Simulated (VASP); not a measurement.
# Re in VASP: single point with LDA

Aim: the single point of Re with LDA.

Everything below comes from runs of VASP 6.6.1. Logs are shortened: lines on timing, memory, paths and dates and some standing lists are left out, and cuts for length are marked.

## Step 1: The cell of the first run

The cell holds a slab with vacuum, 1 atom: a = 2.603 Å, b = 2.603 Å, c = 14.000 Å, α = 90.00°, β = 90.00°, γ = 120.00°.

## Step 2: Single point, LDA, collinear spin

INCAR

```
  PREC = Accurate
  ENCUT = 520
  EDIFF = 1E-6
  ISMEAR = -1
  SIGMA = 0.1
  LREAL = False
  LASPH = True
  NELM = 150
  ALGO = Normal
  ISIF = 2
  LWAVE = False
  LCHARG = True
  ISPIN = 2
  MAGMOM = 0.338
  LORBIT = 11
  NUPDOWN = 0.338
  LMAXMIX = 4
  LELF = True
  LVHAR = True
  NBANDS = 14
```

KPOINTS

```
regular mesh
0
Gamma
  24 24 1
```

POSCAR

```
Re
1.0
    2.6030000000      0.0000000000      0.0000000000
   -1.3015000000      2.2542640000      0.0000000000
    0.0000000000      0.0000000000     14.0000000000
Re
1
Direct
    0.0000000000      0.0000000000      0.5000000000
```

Potentials or basis: VASP PAW LDA potentials, release 64 (Re).

Launch:

```
$ cat potpaw_LDA.64/Re/POTCAR > POTCAR
$ mpirun -np 1 vasp_std > vasp.out
```

OUTCAR:

```text
PREC = Accurate
   ENCUT = 520
   EDIFF = 1E-6
   ISMEAR = -1
   LREAL = False
   LASPH = True
   NELM = 150
   ISIF = 2
   ISPIN = 2
   LORBIT = 11
   NUPDOWN = 0.338

 ion  position               nearest neighbor table
   1  0.000  0.000  0.500-

  LATTYP: Found a hexagonal cell.
 ALAT       =     2.6030000000
 C/A-ratio  =     5.3784095275

  Lattice vectors:

 A1 = (   2.6030000000,   0.0000000000,   0.0000000000)
 A2 = (  -1.3015000000,   2.2542640000,   0.0000000000)
 A3 = (   0.0000000000,   0.0000000000,  14.0000000000)

Analysis of symmetry for initial positions (statically):
=====================================================================
 Subroutine PRICEL returns:
 Original cell was already a primitive cell.

 Routine SETGRP: Setting up the symmetry group for a
 hexagonal supercell.

 Subroutine GETGRP returns: Found 24 space group operations
 (whereof 24 operations were pure point group operations)
 out of a pool of 24 trial point group operations.

The static configuration has the point symmetry D_6h.

Analysis of symmetry for dynamics (positions and initial velocities):
=====================================================================
 Subroutine PRICEL returns:
 Original cell was already a primitive cell.

 Routine SETGRP: Setting up the symmetry group for a
 hexagonal supercell.

 Subroutine GETGRP returns: Found 24 space group operations
 (whereof 24 operations were pure point group operations)
 out of a pool of 24 trial point group operations.

The dynamic configuration has the point symmetry D_6h.

Analysis of structural, dynamic, and magnetic symmetry:
=====================================================================
 Subroutine PRICEL returns:
 Original cell was already a primitive cell.

 Routine SETGRP: Setting up the symmetry group for a
 hexagonal supercell.

 Subroutine GETGRP returns: Found 24 space group operations
 (whereof 24 operations were pure point group operations)
 out of a pool of 24 trial point group operations.

The overall configuration has the point symmetry D_6h.

 Subroutine INISYM returns: Found 24 space group operations
 (whereof 24 operations are pure point group operations),
 and found     1 'primitive' translations

----------------------------------------------------------------------------------------

                                     Primitive cell

  volume of cell :      82.1499

  direct lattice vectors                    reciprocal lattice vectors
     2.603000000  0.000000000  0.000000000     0.384172109  0.221801883  0.000000000
[... 125 lines left out ...]
  ---------------------------------------------------
  ext. energy  EPLUGINS =         0.00000000
  ---------------------------------------------------
  free energy    TOTEN  =       -10.94799502 eV

  energy without entropy =      -10.88965405  energy(sigma->0) =      -10.91882453

 E-fermi :  -3.4662     XC(G=0):  -3.9106

 val. band max:       -3.3084348817   @ k =   0.3750   0.0833   0.0000
 cond. band min:      -3.4483272537   @ k =   0.2083   0.2083   0.0000
 fundamental gap:     -0.1398923721
 Fermi energy:        -3.2802253761

 spin component 1

 k-point     1 :       0.0000    0.0000    0.0000
  band No.  band energies     occupation
      1     -10.9980      1.00000
      2      -5.8344      1.00000
      3      -4.6417      1.00000
      4      -4.6417      1.00000
      5      -2.8822      0.01835
      6      -0.6766      0.00000
      7      -0.6766      0.00000
      8       2.0740      0.00000
      9       2.9467      0.00000
     10       3.7130      0.00000
     11       6.2447      0.00000
     12       7.6398      0.00000
     13      11.1509      0.00000
     14      13.1215      0.00000
[... 379 lines left out ...]
      3      -3.0933      0.13367
      4      -2.1135      0.00001
      5      -0.4665      0.00000
      6       2.3439      0.00000
      7       4.4207      0.00000
      8       6.9728      0.00000
      9       8.2294      0.00000
     10       8.2535      0.00000
     11       9.6981      0.00000
     12      10.2700      0.00000
     13      10.4660      0.00000
     14      11.5446      0.00000

 [... further k-points ...]

 spin component 2

 k-point     1 :       0.0000    0.0000    0.0000
  band No.  band energies     occupation
      1     -10.8907      1.00000
      2      -5.5765      1.00000
      3      -4.5287      0.99998
      4      -4.5287      0.99998
      5      -2.7397      0.00070
      6      -0.5121      0.00000
      7      -0.5121      0.00000
      8       2.1025      0.00000
      9       2.9704      0.00000
     10       3.7454      0.00000
     11       6.2747      0.00000
     12       7.6880      0.00000
     13      11.1919      0.00000
     14      13.2157      0.00000
[... 379 lines left out ...]
      3      -2.7920      0.00118
      4      -1.9515      0.00000
      5      -0.3571      0.00000
      6       2.4612      0.00000
      7       4.5919      0.00000
      8       7.1000      0.00000
      9       8.2966      0.00000
     10       8.3103      0.00000
     11       9.7214      0.00000
     12      10.2995      0.00000
     13      10.4885      0.00000
     14      11.5771      0.00000

 [... further k-points ...]

------------------------ aborting loop because EDIFF is reached ----------------------------------------

  FORCE on cell =-STRESS in cart. coord.  units (eV):
  Direction    XX          YY          ZZ          XY          YZ          ZX
  --------------------------------------------------------------------------------------
  -------------------------------------------------------------------------------------
  Total       -2.6875777     -2.6875774     -0.0105723      0.0000000      0.0000000      0.0000000
  in kB      -52.4160919    -52.4160860     -0.2061929      0.0000000      0.0000000      0.0000000
  external PRESSURE =     -35.0127902 kB  Pullay stress =       0.0000000 kB

 VOLUME and BASIS-vectors are now :
 -----------------------------------------------------------------------------
  energy-cutoff  :      520.00
  volume of cell :       82.15
      direct lattice vectors                 reciprocal lattice vectors
     2.603000000  0.000000000  0.000000000     0.384172109  0.221801883  0.000000000
    -1.301500000  2.254264000  0.000000000     0.000000000  0.443603766  0.000000000
     0.000000000  0.000000000 14.000000000     0.000000000  0.000000000  0.071428571

 POSITION                                       TOTAL-FORCE (eV/Angst)
 -----------------------------------------------------------------------------------
      0.00000      0.00000      7.00000        -0.000000      0.000000      0.000000
 -----------------------------------------------------------------------------------
    total drift:                               -0.000000     -0.000000      0.000000

  FREE ENERGIE OF THE ION-ELECTRON SYSTEM (eV)
  ---------------------------------------------------
  free  energy   TOTEN  =       -10.9479950155 eV

  energy  without entropy=      -10.8896540475  energy(sigma->0) =      -10.91882453

 total charge

# of ion       s       p       d       tot
------------------------------------------
    1        0.664   0.472   4.785   5.922

 magnetization (x)

# of ion       s       p       d       tot
------------------------------------------
    1        0.022   0.020   0.236   0.279
```

OSZICAR:

```text
N       E                     dE             d eps       ncg     rms          rms(c)
DAV:   1     0.295695039092E+02    0.29570E+02   -0.22033E+03  3618   0.337E+02
DAV:   2    -0.973790409486E+01   -0.39307E+02   -0.31992E+02  5112   0.113E+02
DAV:   3    -0.116706000762E+02   -0.19327E+01   -0.18969E+01  5196   0.290E+01
[... 13 lines left out ...]
DAV:  17    -0.109479802177E+02   -0.22481E-04   -0.31985E-07  4110   0.255E-03    0.967E-04
DAV:  18    -0.109479879457E+02   -0.77280E-05   -0.45297E-08  3956   0.789E-04    0.991E-04
DAV:  19    -0.109479916409E+02   -0.36952E-05   -0.15101E-08  3774   0.631E-04    0.633E-04
DAV:  20    -0.109479946459E+02   -0.30050E-05   -0.20004E-08  3646   0.743E-04    0.109E-04
DAV:  21    -0.109479950155E+02   -0.36954E-06   -0.15455E-09  3744   0.150E-04
   1 F= -.10947995E+02 E0= -.10918825E+02  d E =-.583410E-01  mag=     0.3380
```

stdout:

```text
POSCAR found type information on POSCAR Re
 POSCAR found :  1 types and       1 ions
 scaLAPACK will be used
 LDA part: xc-table for (Slater(with rela. corr.)+CA(PZ))
 , standard interpolation
 POSCAR, INCAR and KPOINTS ok, starting setup
 FFT: planning ... GRIDC
 FFT: planning ... GRID_SOFT
 FFT: planning ... GRID
 WAVECAR not read
 entering main loop
```

Run time: 2.4 min. Hardware: 1 thread of Intel Xeon Platinum 8488C (Sapphire Rapids), shared host; peak memory 0.24 GiB.

Results:

* Free energy: -10.9480 eV
* Net moment: 0.34 μB per cell
* Site moments: Re +0.28 μB
* Valence electrons inside the program's atomic spheres: Re 5.92

Caveat: there is no dipole correction, which matters where the two faces differ; spin-orbit coupling is left out, which moves the levels of the heavy elements; the total moment is fixed, so each spin has its own Fermi level and the state may be an excited one.
